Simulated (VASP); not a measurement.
Computed with PBE GGA, VASP's PBE PAW potentials (set 64) (plane waves; VASP).

Input for VASP

### INCAR
```
ALGO=Normal
EDIFF=1E-6
ENCUT=300
GGA=PE
ISIF=2
ISMEAR=0
ISPIN=2
LASPH=.True.
LCHARG=.False.
LMAXMIX=6
LORBIT=11
LREAL=.False.
LWAVE=.False.
NELM=100
PREC=Accurate
SIGMA=0.272
SYSTEM=Nd
```

### POSCAR
```
Nd
1
    3.7100700000     0.0000000000     0.0000000000
   -1.8550350000     3.2130150000     0.0000000000
    0.0000000000     0.0000000000    11.8992200000
Nd
4
Direct
  0.0000000000   0.0000000000   0.0000000000
  0.0000000000   0.0000000000   0.5000000000
  0.3333330000   0.6666670000   0.2500000000
  0.6666670000   0.3333330000   0.7500000000
```

**KPOINTS**
```
Automatic mesh
0
Gamma
  7 7 2
```

POTCAR, in this order: Nd (PBE.64 set). Program: vasp_std. The INCAR's line for the spin-polarised start is left out here: the moments started parallel (ferromagnetic), at 4.5 μB on each of the four atoms.

What VASP printed:

**OUTCAR**
```
 ion  position               nearest neighbor table
   1  0.000  0.000  0.000-
   2  0.000  0.000  0.500-
   3  0.333  0.667  0.250-
   4  0.667  0.333  0.750-
  LATTYP: Found a hexagonal cell.
 ALAT       =     3.7100700000
 C/A-ratio  =     3.2072764126
 Subroutine PRICEL returns:
 Original cell was already a primitive cell.
 Subroutine GETGRP returns: Found 24 space group operations
The static configuration has the point symmetry D_3d.
 The point group associated with its full space group is D_6h.
The dynamic configuration has the point symmetry D_3d.
The overall configuration has the point symmetry D_3d.
 Subroutine INISYM returns: Found 24 space group operations
 Subroutine IBZKPT returns following result:
 Found     16 irreducible k-points:

 Following reciprocal coordinates:
            Coordinates               Weight
  0.000000  0.000000  0.000000      1.000000
  0.142857 -0.000000  0.000000      6.000000
  0.285714  0.000000  0.000000      6.000000
  0.428571 -0.000000  0.000000      6.000000
  0.142857  0.142857  0.000000      6.000000
  0.285714  0.142857  0.000000     12.000000
  0.428571  0.142857  0.000000      6.000000
  0.285714  0.285714  0.000000      6.000000
  0.000000  0.000000  0.500000      1.000000
  0.142857 -0.000000  0.500000      6.000000
  0.285714  0.000000  0.500000      6.000000
  0.428571 -0.000000  0.500000      6.000000
  0.142857  0.142857  0.500000      6.000000
  0.285714  0.142857  0.500000     12.000000
  0.428571  0.142857  0.500000      6.000000
  0.285714  0.285714  0.500000      6.000000
   k-points           NKPTS =     16   k-points in BZ     NKDIM =     16   number of bands    NBANDS=     42
   number of dos      NEDOS =    301   number of ions     NIONS =      4
   total plane-waves  NPLWV =  40320
...
```

### OSZICAR
```
...
DAV:  12    -0.400050376118E+02   -0.82088E+00   -0.20707E+00  5364   0.711E+00    0.912E+01
DAV:  13    -0.416889410209E+02   -0.16839E+01   -0.10762E+00  5136   0.448E+00    0.949E+01
DAV:  14    -0.309186825633E+02    0.10770E+02   -0.23988E+01  4576   0.225E+01    0.542E+01
DAV:  15    -0.291641256045E+02    0.17546E+01   -0.10129E+01  5268   0.182E+01    0.520E+01
DAV:  16    -0.286870318030E+02    0.47709E+00   -0.23858E+00  5228   0.663E+00    0.468E+01
DAV:  17    -0.253935418681E+02    0.32935E+01   -0.14714E+01  4576   0.184E+01    0.297E+01
DAV:  18    -0.254668390616E+02   -0.73297E-01   -0.22214E+00  5172   0.798E+00    0.241E+01
DAV:  19    -0.255118500355E+02   -0.45011E-01   -0.65106E-01  5320   0.318E+00    0.242E+01
DAV:  20    -0.255000638903E+02    0.11786E-01   -0.31425E-01  5284   0.167E+00    0.247E+01
DAV:  21    -0.255700362253E+02   -0.69972E-01   -0.21956E-01  5184   0.148E+00    0.260E+01
DAV:  22    -0.254704306497E+02    0.99606E-01   -0.18825E-01  5218   0.208E+00    0.246E+01
DAV:  23    -0.255579960709E+02   -0.87565E-01   -0.39336E-01  5208   0.303E+00    0.255E+01
DAV:  24    -0.255236301787E+02    0.34366E-01   -0.40162E-01  5254   0.309E+00    0.180E+01
DAV:  25    -0.255652960498E+02   -0.41666E-01   -0.13487E-01  5150   0.131E+00    0.177E+01
DAV:  26    -0.254475525510E+02    0.11774E+00   -0.12591E-01  5010   0.175E+00    0.165E+01
DAV:  27    -0.254075255374E+02    0.40027E-01   -0.91470E-02  5320   0.110E+00    0.159E+01
DAV:  28    -0.254008334429E+02    0.66921E-02   -0.58195E-02  5180   0.124E+00    0.145E+01
DAV:  29    -0.253846205978E+02    0.16213E-01   -0.33664E-02  5208   0.522E-01    0.143E+01
DAV:  30    -0.253860809151E+02   -0.14603E-02   -0.20199E-02  5294   0.386E-01    0.140E+01
DAV:  31    -0.254077858582E+02   -0.21705E-01   -0.18819E-02  5032   0.557E-01    0.141E+01
DAV:  32    -0.254699677062E+02   -0.62182E-01   -0.44239E-01  4696   0.297E+00    0.127E+01
DAV:  33    -0.255708909617E+02   -0.10092E+00   -0.96725E-01  4750   0.431E+00    0.114E+01
DAV:  34    -0.257951578113E+02   -0.22427E+00   -0.30476E-01  5198   0.263E+00    0.109E+01
DAV:  35    -0.258031105441E+02   -0.79527E-02   -0.10241E-01  4970   0.168E+00    0.109E+01
DAV:  36    -0.258827387694E+02   -0.79628E-01   -0.40234E-01  4928   0.361E+00    0.100E+01
DAV:  37    -0.259562829431E+02   -0.73544E-01   -0.15696E-01  5052   0.159E+00    0.907E+00
DAV:  38    -0.259092393120E+02    0.47044E-01   -0.13892E-01  5020   0.244E+00    0.875E+00
DAV:  39    -0.258836305409E+02    0.25609E-01   -0.52819E-02  5208   0.116E+00    0.848E+00
DAV:  40    -0.259531568700E+02   -0.69526E-01   -0.30510E-02  4736   0.108E+00    0.842E+00
DAV:  41    -0.259306858369E+02    0.22471E-01   -0.33132E-02  5184   0.844E-01    0.807E+00
DAV:  42    -0.259675658601E+02   -0.36880E-01   -0.10108E-01  4702   0.181E+00    0.773E+00
DAV:  43    -0.259793163751E+02   -0.11751E-01   -0.55165E-02  5118   0.840E-01    0.768E+00
DAV:  44    -0.259859683177E+02   -0.66519E-02   -0.54060E-02  5200   0.600E-01    0.731E+00
DAV:  45    -0.260013430941E+02   -0.15375E-01   -0.74315E-02  5038   0.112E+00    0.721E+00
DAV:  46    -0.260123159090E+02   -0.10973E-01   -0.52559E-02  5232   0.804E-01    0.665E+00
DAV:  47    -0.260094742757E+02    0.28416E-02   -0.47119E-02  4922   0.990E-01    0.570E+00
DAV:  48    -0.260188583505E+02   -0.93841E-02   -0.24683E-02  4912   0.439E-01    0.514E+00
DAV:  49    -0.260205367171E+02   -0.16784E-02   -0.14019E-02  5346   0.228E-01    0.488E+00
DAV:  50    -0.260200511649E+02    0.48555E-03   -0.11325E-02  4944   0.390E-01    0.423E+00
DAV:  51    -0.258549575531E+02    0.16509E+00   -0.13962E-01  4598   0.277E+00    0.235E+00
DAV:  52    -0.259372324614E+02   -0.82275E-01   -0.28382E-02  4954   0.120E+00    0.179E+00
DAV:  53    -0.260004625431E+02   -0.63230E-01   -0.23278E-02  4806   0.109E+00    0.172E+00
DAV:  54    -0.260144566540E+02   -0.13994E-01   -0.15294E-02  5152   0.690E-01    0.167E+00
DAV:  55    -0.260164457899E+02   -0.19891E-02   -0.78650E-03  5088   0.393E-01    0.168E+00
DAV:  56    -0.260134700887E+02    0.29757E-02   -0.85269E-03  5090   0.430E-01    0.113E+00
DAV:  57    -0.260136402264E+02   -0.17014E-03   -0.58206E-03  5320   0.212E-01    0.945E-01
DAV:  58    -0.260147163082E+02   -0.10761E-02   -0.49235E-03  5244   0.133E-01    0.856E-01
DAV:  59    -0.260145608089E+02    0.15550E-03   -0.40846E-03  5160   0.115E-01    0.748E-01
DAV:  60    -0.260146574614E+02   -0.96652E-04   -0.36265E-03  5318   0.101E-01    0.699E-01
DAV:  61    -0.260144920744E+02    0.16539E-03   -0.48913E-03  5072   0.203E-01    0.369E-01
DAV:  62    -0.260159286364E+02   -0.14366E-02   -0.38855E-03  4702   0.237E-01    0.178E-01
DAV:  63    -0.260163111666E+02   -0.38253E-03   -0.25733E-03  5328   0.105E-01    0.124E-01
DAV:  64    -0.260165982225E+02   -0.28706E-03   -0.21267E-03  4678   0.676E-02    0.105E-01
DAV:  65    -0.260168050565E+02   -0.20683E-03   -0.18298E-03  3792   0.452E-02    0.102E-01
DAV:  66    -0.260170028483E+02   -0.19779E-03   -0.17178E-03  4760   0.576E-02    0.123E-01
DAV:  67    -0.260171739394E+02   -0.17109E-03   -0.16207E-03  3696   0.412E-02    0.118E-01
DAV:  68    -0.260173251831E+02   -0.15124E-03   -0.15560E-03  3952   0.501E-02    0.103E-01
DAV:  69    -0.260174522845E+02   -0.12710E-03   -0.17239E-03  4976   0.899E-02    0.620E-02
DAV:  70    -0.260176074770E+02   -0.15519E-03   -0.14036E-03  3672   0.460E-02    0.570E-02
DAV:  71    -0.260177608575E+02   -0.15338E-03   -0.13576E-03  3744   0.508E-02    0.415E-02
DAV:  72    -0.260178873017E+02   -0.12644E-03   -0.12543E-03  4104   0.493E-02    0.368E-02
DAV:  73    -0.260180066084E+02   -0.11931E-03   -0.11519E-03  3544   0.346E-02    0.321E-02
DAV:  74    -0.260181156003E+02   -0.10899E-03   -0.11416E-03  4104   0.436E-02    0.231E-02
DAV:  75    -0.260182259165E+02   -0.11032E-03   -0.10700E-03  3536   0.271E-02    0.157E-02
DAV:  76    -0.260183301939E+02   -0.10428E-03   -0.10461E-03  3104   0.259E-02    0.116E-02
DAV:  77    -0.260184320798E+02   -0.10189E-03   -0.10127E-03  3368   0.262E-02    0.111E-02
DAV:  78    -0.260185312702E+02   -0.99190E-04   -0.97858E-04  3036   0.204E-02    0.105E-02
DAV:  79    -0.260186278332E+02   -0.96563E-04   -0.95806E-04  2488   0.140E-02    0.150E-02
DAV:  80    -0.260187247972E+02   -0.96964E-04   -0.95037E-04  2568   0.196E-02    0.165E-02
DAV:  81    -0.260188203090E+02   -0.95512E-04   -0.94011E-04  2818   0.175E-02    0.204E-02
DAV:  82    -0.260189126235E+02   -0.92314E-04   -0.91702E-04  2474   0.163E-02    0.238E-02
DAV:  83    -0.260190029942E+02   -0.90371E-04   -0.89410E-04  2322   0.117E-02    0.291E-02
DAV:  84    -0.260190912840E+02   -0.88290E-04   -0.87040E-04  2274   0.134E-02    0.334E-02
DAV:  85    -0.260191766989E+02   -0.85415E-04   -0.84313E-04  2274   0.102E-02    0.388E-02
DAV:  86    -0.260192589798E+02   -0.82281E-04   -0.81194E-04  2230   0.114E-02    0.428E-02
DAV:  87    -0.260193379179E+02   -0.78938E-04   -0.77508E-04  2196   0.918E-03    0.485E-02
DAV:  88    -0.260194109089E+02   -0.72991E-04   -0.73926E-04  2188   0.121E-02    0.523E-02
DAV:  89    -0.260194811228E+02   -0.70214E-04   -0.69550E-04  2148   0.745E-03    0.574E-02
DAV:  90    -0.260195466493E+02   -0.65527E-04   -0.64955E-04  2148   0.962E-03    0.596E-02
DAV:  91    -0.260196062261E+02   -0.59577E-04   -0.61579E-04  2148   0.101E-02    0.656E-02
DAV:  92    -0.260196703724E+02   -0.64146E-04   -0.61189E-04  2148   0.105E-02    0.699E-02
DAV:  93    -0.260197228849E+02   -0.52512E-04   -0.52372E-04  2172   0.677E-03    0.742E-02
DAV:  94    -0.260197710149E+02   -0.48130E-04   -0.48265E-04  2076   0.809E-03    0.768E-02
DAV:  95    -0.260198132616E+02   -0.42247E-04   -0.42252E-04  2076   0.592E-03    0.800E-02
DAV:  96    -0.260198530270E+02   -0.39765E-04   -0.39638E-04  2004   0.723E-03    0.833E-02
DAV:  97    -0.260198888650E+02   -0.35838E-04   -0.35957E-04  2004   0.573E-03    0.862E-02
DAV:  98    -0.260199262513E+02   -0.37386E-04   -0.37429E-04  2004   0.679E-03    0.879E-02
DAV:  99    -0.260199606599E+02   -0.34409E-04   -0.33770E-04  2036   0.674E-03    0.891E-02
DAV: 100    -0.260199879489E+02   -0.27289E-04   -0.28933E-04  2004   0.796E-03
   1 F= -.26019988E+02 E0= -.25685218E+02  d E =-.669539E+00  mag=    16.3202
```

OUTCAR:
```
------------------------ aborting loop EDIFF was not reached (unconverged)  ----------------------------
  FORCE on cell =-STRESS in cart. coord.  units (eV):
  Direction    XX          YY          ZZ          XY          YZ          ZX
  --------------------------------------------------------------------------------------
  Total       -0.9496348     -0.9496349     -1.0661392      0.0000000      0.0000000      0.0000000
  in kB      -10.7263966    -10.7263974    -12.0423477      0.0000000      0.0000000      0.0000000
  external PRESSURE =     -11.1650472 kB  Pullay stress =       0.0000000 kB
  volume of cell :      141.84
      direct lattice vectors                 reciprocal lattice vectors
     3.710070000  0.000000000  0.000000000     0.269536693  0.155617076  0.000000000
    -1.855035000  3.213015000  0.000000000     0.000000000  0.311234152  0.000000000
     0.000000000  0.000000000 11.899220000     0.000000000  0.000000000  0.084039122
 POSITION                                       TOTAL-FORCE (eV/Angst)
 -----------------------------------------------------------------------------------
      0.00000      0.00000      0.00000         0.000000      0.000000      0.000000
      0.00000      0.00000      5.94961         0.000000      0.000000      0.000000
     -0.00000      2.14201      2.97480         0.000000      0.000000      0.000000
      1.85504      1.07100      8.92441        -0.000000      0.000000      0.000000
 -----------------------------------------------------------------------------------
    total drift:                                0.000000     -0.000000      0.000000
  FREE ENERGIE OF THE ION-ELECTRON SYSTEM (eV)
  ---------------------------------------------------
  free  energy   TOTEN  =       -26.0199879489 eV

  energy  without entropy=      -25.3504487357  energy(sigma->0) =      -25.68521834

 total charge

# of ion       s       p       d       f       tot
--------------------------------------------------
    1        2.011   5.358   0.530   3.289  11.187
    2        2.011   5.358   0.530   3.289  11.187
    3        2.012   5.359   0.530   3.279  11.181
    4        2.012   5.359   0.530   3.279  11.181
--------------------------------------------------
tot          8.046  21.434   2.120  13.136  44.736

 magnetization (x)

# of ion       s       p       d       f       tot
--------------------------------------------------
    1       -0.007  -0.076   0.192   3.263   3.372
    2       -0.007  -0.076   0.192   3.263   3.372
    3       -0.009  -0.072   0.192   3.258   3.370
    4       -0.009  -0.072   0.192   3.258   3.370
--------------------------------------------------
tot         -0.031  -0.294   0.767  13.042  13.484
```
(Selected blocks of OUTCAR.)

stdout:
```
...
 -----------------------------------------------------------------------------
|                                                                             |
|           W    W    AA    RRRRR   N    N  II  N    N   GGGG   !!!           |
|           W    W   A  A   R    R  NN   N  II  NN   N  G    G  !!!           |
|           W    W  A    A  R    R  N N  N  II  N N  N  G       !!!           |
|           W WW W  AAAAAA  RRRRR   N  N N  II  N  N N  G  GGG   !            |
|           WW  WW  A    A  R   R   N   NN  II  N   NN  G    G                |
|           W    W  A    A  R    R  N    N  II  N    N   GGGG   !!!           |
|                                                                             |
|     The electronic self-consistency was not achieved in the given           |
|     number of steps (NELM). The forces and other quantities evaluated       |
|     might not be reliable so examine the results carefully. If you find     |
|     spurious results, we suggest increasing NELM, if you were close to      |
|     convergence or switching to a different ALGO or adjusting the           |
|     density mixing parameters otherwise.                                    |
|                                                                             |
 -----------------------------------------------------------------------------

 -----------------------------------------------------------------------------
|                                                                             |
|           W    W    AA    RRRRR   N    N  II  N    N   GGGG   !!!           |
|           W    W   A  A   R    R  NN   N  II  NN   N  G    G  !!!           |
|           W    W  A    A  R    R  N N  N  II  N N  N  G       !!!           |
|           W WW W  AAAAAA  RRRRR   N  N N  II  N  N N  G  GGG   !            |
|           WW  WW  A    A  R   R   N   NN  II  N   NN  G    G                |
|           W    W  A    A  R    R  N    N  II  N    N   GGGG   !!!           |
|                                                                             |
|     Your highest band is occupied at some k-points! Unless you are          |
|     performing a calculation for an insulator or semiconductor, without     |
|     unoccupied bands, you have included TOO FEW BANDS!! Please increase     |
|     the parameter NBANDS in file INCAR to ensure that the highest band      |
|     is unoccupied at all k-points. It is always recommended to include      |
|     a few unoccupied bands to accelerate the convergence of                 |
|     molecular-dynamics runs (even for insulators or semiconductors),        |
|     since the presence of unoccupied bands improves wavefunction            |
|     prediction and helps to suppress 'band-crossings'.                      |
|                                                                             |
 -----------------------------------------------------------------------------

   1 F= -.26019988E+02 E0= -.25685218E+02  d E =-.669539E+00  mag=    16.3202
```

Convergence was not reached.

At this cut-off the stress carries a Pulay error, which pulls relaxed volumes low. Other spin orders were not tried in this run.

The structure comes from a computed database's Nd entry; how it stands against other phases isn't given here. The cell was not relaxed at this level. The run is one of a series of settings (another spin-polarised start against the base run), some of them coarse on purpose. VASP warned that the highest band is occupied, so more bands are needed.
